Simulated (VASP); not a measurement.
BeSe (zinc blende): the cohesive energy from VASP (plane waves, PAW) at several levels of theory. Atoms are spin-polarised in a large box without symmetry, with the spin fixed by Hund's rule, and may not be in the lowest state of each functional; no zero-point energy is added.

| level | cohesive energy (eV/atom) |
|---|---|
| LDA | 4.71 |
| PBEsol | 4.29 |
| RPBE | 3.62 |
| PBE-D3(BJ) | 4.28 |

The cell of the LDA run:

```
CELL_PARAMETERS angstrom
      0.00000     2.54382     2.54382
      2.54382     0.00000     2.54382
      2.54382     2.54382     0.00000
ATOMIC_POSITIONS crystal
  Be 0.00000 0.00000 0.00000
  Se 0.25000 0.25000 0.25000
```

Only levels that ran to the end are used. Left out are those held back, those with too coarse a band path, GW runs whose mesh misses a band edge, hybrids' fits of cells that aren't cubic and levels without matching references; a question may draw on a part of the rest.
